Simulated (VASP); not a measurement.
These are AM05 GGA, VASP's PBE PAW potentials (set 64) (plane waves; VASP) values and carry that method's errors.

VASP input:

**KPOINTS**
```
Automatic mesh
0
Gamma
10 10 5
0 0 0
```

POSCAR:
```
TiS2
1
    1.6751069443    -2.9013706889    -0.0000000000
    1.6751069443     2.9013706889    -0.0000000000
   -0.0000000000     0.0000000000     6.2112858746
Ti S
1 2
Direct
  0.0000000000   1.0000000000   0.0000000000
  0.3333330000   0.6666670000   0.2294152311
  0.6666670000   0.3333330000   0.7705847689
```

### INCAR
```
ALGO=Normal
EDIFF=1E-6
EDIFFG=-0.02
ENCUT=520
GGA=AM
IBRION=2
ISIF=3
ISMEAR=1
LASPH=.TRUE.
LCHARG=.FALSE.
LMAXMIX=4
LREAL=.FALSE.
LWAVE=.FALSE.
NELM=100
NSW=60
PREC=Accurate
SIGMA=0.1
SYSTEM=TiS2
```

POTCAR, in this order: Ti_sv S (PBE.64 set). Program: vasp_std.

Without a dispersion term in the relaxation, distances and binding between the weakly bound layers, chains or molecules are unreliable, and so is what depends on them.

Question: Predict the energy per atom (σ→0), band gap (on the k-mesh).

Answer: 
| Property | Result |
|---|---|
| energy per atom (σ→0) | -6.792 eV/atom |
| band gap (on the k-mesh) | none (metal, semimetal or under 0.01 eV) |

**OSZICAR**
```
...
DAV:  10    -0.203755894680E+02    0.17227E-03   -0.29213E-02  2376   0.147E+00    0.314E-01
DAV:  11    -0.203774487947E+02   -0.18593E-02   -0.18471E-02  2608   0.104E+00    0.321E-01
DAV:  12    -0.203758566161E+02    0.15922E-02   -0.77025E-03  2576   0.667E-01    0.833E-02
DAV:  13    -0.203758667552E+02   -0.10139E-04   -0.30416E-04  2312   0.136E-01    0.342E-02
DAV:  14    -0.203758525891E+02    0.14166E-04   -0.11624E-04  2832   0.691E-02    0.143E-02
DAV:  15    -0.203758562871E+02   -0.36980E-05   -0.82877E-06  2072   0.236E-02    0.103E-02
DAV:  16    -0.203758562322E+02    0.54883E-07   -0.43880E-06  1912   0.146E-02
   1 F= -.20375856E+02 E0= -.20375886E+02  d E =-.203759E+02
```

The compound is TiS2 in the 1T layered structure. It was relaxed first, which changed the volume by +5 %. The start is the result of an earlier pass.
